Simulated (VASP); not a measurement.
These are PBE GGA, VASP's PBE PAW potentials (set 64) (plane waves; VASP) values and carry that method's errors.

VASP input:

### POSCAR
```
Si
2.71550
  0.0000000000   1.0000000000   1.0000000000
  1.0000000000   0.0000000000   1.0000000000
  1.0000000000   1.0000000000   0.0000000000
Si
2
Cart
  0.0000000000   0.0000000000   0.0000000000
  0.5000000000   0.5000000000   0.5000000000
```

### KPOINTS
```
Automatic mesh
0
Gamma
4 4 4
0 0 0
```

INCAR:
```
SYSTEM = Si
PREC = Normal
ENCUT = 350
EDIFF = 1E-8
NELM = 1
ALGO = Exact
LREAL = .FALSE.
LASPH = .TRUE.
ISMEAR = 0
SIGMA = 0.01
GGA = PE
LWAVE = .TRUE.
LCHARG = .FALSE.
NBANDS = 160
LOPTICS = .TRUE.
```

POTCAR, in this order: Si_GW (PBE.64 set). Program: vasp_std. Read from the step before: WAVECAR.

Output

### OUTCAR
```
 ion  position               nearest neighbor table
   1  0.000  0.000  0.000-   2 2.35   2 2.35   2 2.35   2 2.35
   2  0.250  0.250  0.250-   1 2.35   1 2.35   1 2.35   1 2.35
  LATTYP: Found a face centered cubic cell.
 ALAT       =     5.4310000000
 Subroutine PRICEL returns:
 Original cell was already a primitive cell.
 Subroutine GETGRP returns: Found 48 space group operations
The static configuration has the point symmetry T_d .
 The point group associated with its full space group is O_h .
The dynamic configuration has the point symmetry T_d .
 Subroutine INISYM returns: Found 48 space group operations
 Subroutine IBZKPT returns following result:
 Found      8 irreducible k-points:

 Following reciprocal coordinates:
            Coordinates               Weight
  0.000000  0.000000  0.000000      1.000000
  0.250000  0.000000  0.000000      8.000000
  0.500000  0.000000  0.000000      4.000000
  0.250000  0.250000  0.000000      6.000000
  0.500000  0.250000  0.000000     24.000000
 -0.250000  0.250000  0.000000     12.000000
  0.500000  0.500000  0.000000      3.000000
 -0.250000  0.500000  0.250000      6.000000
...
```

File OSZICAR:
```
       N       E                     dE             d eps       ncg     rms          rms(c)
DIA:   1    -0.106508595334E+02   -0.10651E+02    0.00000E+00     0   0.000E+00
   1 F= -.10650860E+02 E0= -.10650860E+02  d E =-.145110-127
 imaginary and real dielectric function
```

### OUTCAR
```


 plasma frequency squared (from intraband transitions) (eV^2)
  --------------------------------------------------------------------------------------
       0.000       0.000      -0.000
       0.000       0.000       0.000
      -0.000       0.000       0.000

 plasma frequency squared (from interband transitions, int dw w eps(2)(w)) (eV^2)
  --------------------------------------------------------------------------------------
     343.307       0.000      -0.000       0.000       0.000      -0.000
      -0.000      -0.000     343.307       0.000      -0.000       0.000
       0.000       0.000      -0.000      -0.000     343.307       0.000
```
(Selected blocks of OUTCAR.)

**OUTCAR**
```
 val. band max:        5.5052993727   @ k =   0.0000   0.0000   0.0000

 cond. band min:       6.1990443770   @ k =   0.5000   0.5000   0.0000



 k-point     1 :       0.0000    0.0000    0.0000
  band No.  band energies     occupation
      1      -6.4646      2.00000
      2       5.5053      2.00000
      3       5.5053      2.00000
      4       5.5053      2.00000
      5       8.0496      0.00000
      6       8.0496      0.00000
      7       8.0496      0.00000
      8       8.8661      0.00000
      9      13.2122      0.00000
     10      13.2122      0.00000
     11      13.4596      0.00000
     12      16.7351      0.00000
     13      16.7351      0.00000
     14      16.7351      0.00000
     15      20.9112      0.00000
     16      28.5811      0.00000
     17      28.5811      0.00000
     18      28.5811      0.00000
     19      29.6775      0.00000
     20      29.6775      0.00000
     21      31.3019      0.00000
     22      31.3019      0.00000
     23      31.3019      0.00000
     24      34.7299      0.00000
     25      34.7299      0.00000
     26      34.7299      0.00000
     27      40.2356      0.00000
     28      40.2356      0.00000
     29      40.2356      0.00000
     30      43.8828      0.00000
     31      43.9608      0.00000
     32      43.9608      0.00000
     33      46.0154      0.00000
     34      46.0154      0.00000
     35      47.8042      0.00000
     36      47.8042      0.00000
     37      47.8042      0.00000
     38      49.4984      0.00000
     39      49.4984      0.00000
     40      49.4984      0.00000
     41      50.0954      0.00000
     42      50.5074      0.00000
     43      50.5074      0.00000
     44      50.5074      0.00000
     45      50.5624      0.00000
     46      50.5624      0.00000
     47      50.5624      0.00000
     48      51.9134      0.00000
     49      51.9134      0.00000
     50      51.9134      0.00000
     51      55.9477      0.00000
     52      57.0191      0.00000
...
```

This step starts from the orbitals of the step before and does one exact diagonalisation, to get many empty bands; it is no self-consistency loop of its own.

The compound is Si in the diamond structure. The cell was not relaxed at this level. The k-mesh is coarse (spacing up to 0.50 per Å, 2π included), so the numbers may not be converged in it. The conduction band minimum printed at X is only the lowest point on this mesh: silicon's true minimum lies between Γ and X, so the gap read from these band edges is too wide for this level.
